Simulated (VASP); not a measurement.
Level of theory: r2SCAN meta-GGA, VASP's PBE PAW potentials (set 64) (plane waves; VASP 6.6.1). For the first row: Run with 400 eV cut-off, 8×8×8 Γ-centred mesh, tetrahedra with Blöchl corrections, potentials Cr_pv Ge_d.

```tsv
system	energy (eV/atom)
Cr$_{3}$Ge (space group Pm-3n, no spin polarisation)	-14.6845
Cr (bcc, AFM order, moments of ±2.69 μB)	-15.0775
Ge (diamond)	-13.8670
```

The references are the elements' solids at the same level; no temperature or zero-point terms are added.

### Question
What is the formation energy per atom of Cr₃Ge?

### Answer
The references average (6×(-15.0775) + 2×(-13.8670))/8 = -14.7749 eV, so the formation energy is -14.6845 − (-14.7749) = 0.090 eV/atom. The positive sign doesn't show that Cr₃Ge is unstable: r2SCAN gives antiferromagnetic Cr far larger moments than measured, which affects the reference energy, and no magnetic state of Cr₃Ge was tried.
